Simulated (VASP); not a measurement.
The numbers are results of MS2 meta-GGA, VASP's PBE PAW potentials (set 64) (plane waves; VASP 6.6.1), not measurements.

VASP input:

### INCAR
```
! general
SYSTEM   =  EuO
PREC     =  Accurate
ENCUT    =  520
LREAL    =  F
LASPH    =  T

! electronic loop
EDIFF    =  1E-6
NELM     =  100
ALGO     =  Normal
LMAXMIX  =  6
LMIXTAU  =  T

! smearing
ISMEAR   =  0
SIGMA    =  0.05

! functional
METAGGA  =  MS2

! ions
IBRION   =  2
NSW      =  60
ISIF     =  3
EDIFFG   =  -0.01

! output
LWAVE    =  F
LCHARG   =  F
```

**POSCAR**
```
EuO
1.0
  0.0000000000   2.4493967328   2.4493967328
  2.4493967328   0.0000000000   2.4493967328
  2.4493967328   2.4493967328   0.0000000000
Eu O
1 1
Cart
  2.4493967328   2.4493967328   0.0000000000
  2.4493967328   2.4493967328   2.4493967328
```

**KPOINTS**
```
Regular mesh
0
gamma
  8 8 8
```

POTCAR, in this order: Eu_2 O (PBE.64 set). Program: vasp_std.

The resulting files:

OSZICAR:
```
       N       E                     dE             d eps       ncg     rms          rms(c)
DAV:   1     0.115738442534E+03    0.11574E+03   -0.67151E+03   654   0.132E+03
DAV:   2     0.295243817056E+01   -0.11279E+03   -0.10824E+03   883   0.361E+02
DAV:   3    -0.838878947124E+01   -0.11341E+02   -0.10843E+02   997   0.112E+02
DAV:   4    -0.863310462081E+01   -0.24432E+00   -0.24344E+00  1011   0.154E+01
DAV:   5    -0.863548062268E+01   -0.23760E-02   -0.23746E-02   913   0.123E+00    0.197E+01
DAV:   6    -0.189884253072E+01    0.67366E+01   -0.19097E+01  1002   0.395E+01    0.203E+01
DAV:   7    -0.374645817662E+01   -0.18476E+01   -0.18666E+00   897   0.139E+01    0.105E+01
DAV:   8    -0.405553246328E+01   -0.30907E+00   -0.51100E-01   962   0.114E+01    0.165E+00
DAV:   9    -0.371837977288E+01    0.33715E+00   -0.35917E-01   953   0.970E+00    0.699E-01
DAV:  10    -0.352028893297E+01    0.19809E+00   -0.22416E-01   677   0.722E+00    0.208E-01
DAV:  11    -0.371002660685E+01   -0.18974E+00   -0.12215E-01   686   0.492E+00    0.305E-01
DAV:  12    -0.371118427423E+01   -0.11577E-02   -0.47161E-03   739   0.900E-01    0.959E-02
DAV:  13    -0.371081222302E+01    0.37205E-03   -0.49366E-04   838   0.306E-01    0.307E-02
DAV:  14    -0.371085052917E+01   -0.38306E-04   -0.33163E-04  1016   0.193E-01    0.878E-02
DAV:  15    -0.371085631802E+01   -0.57889E-05   -0.21188E-04  1013   0.151E-01    0.643E-03
DAV:  16    -0.371083585514E+01    0.20463E-04   -0.26146E-05   826   0.724E-02    0.655E-03
DAV:  17    -0.371084292226E+01   -0.70671E-05   -0.11808E-06   538   0.176E-02    0.503E-03
DAV:  18    -0.371084173984E+01    0.11824E-05   -0.44830E-06   749   0.322E-02    0.151E-03
DAV:  19    -0.371084292324E+01   -0.11834E-05   -0.29186E-07   382   0.921E-03    0.197E-03
DAV:  20    -0.371084286774E+01    0.55500E-07   -0.73747E-08   367   0.572E-03
   1 F= -.37108429E+01 E0= -.37108429E+01  d E =-.371084E+01
```

### OUTCAR
```
------------------------ aborting loop because EDIFF is reached ----------------------------------------
  FORCE on cell =-STRESS in cart. coord.  units (eV):
  Direction    XX          YY          ZZ          XY          YZ          ZX
  --------------------------------------------------------------------------------------
  Total        0.0080825      0.0080825      0.0080825      0.0000000      0.0000000     -0.0000000
  in kB        0.4406024      0.4406024      0.4406024      0.0000000      0.0000000     -0.0000000
  external PRESSURE =       0.4406024 kB  Pullay stress =       0.0000000 kB
  volume of cell :       29.39
      direct lattice vectors                 reciprocal lattice vectors
     0.000000000  2.449396733  2.449396733    -0.204131896  0.204131896  0.204131896
     2.449396733  0.000000000  2.449396733     0.204131896 -0.204131896  0.204131896
     2.449396733  2.449396733  0.000000000     0.204131896  0.204131896 -0.204131896
 POSITION                                       TOTAL-FORCE (eV/Angst)
 -----------------------------------------------------------------------------------
      0.00000      0.00000      0.00000         0.000000      0.000000     -0.000000
      2.44940      2.44940      2.44940         0.000000     -0.000000      0.000000
 -----------------------------------------------------------------------------------
    total drift:                                0.000000      0.000000      0.000000
  FREE ENERGIE OF THE ION-ELECTRON SYSTEM (eV)
  ---------------------------------------------------
  free  energy   TOTEN  =        -3.7108428677 eV

  energy  without entropy=       -3.7108428677  energy(sigma->0) =       -3.71084287

 reached required accuracy - stopping structural energy minimisation
```
(Selected blocks of OUTCAR.)

The 4f electrons are frozen in the core of the lanthanide potential, so 4f levels, which can set the real gap, and their magnetism are missing.

The compound is EuO in the rock salt structure. It was relaxed first, which changed the volume by -13 %. The start is the result of an earlier pass.
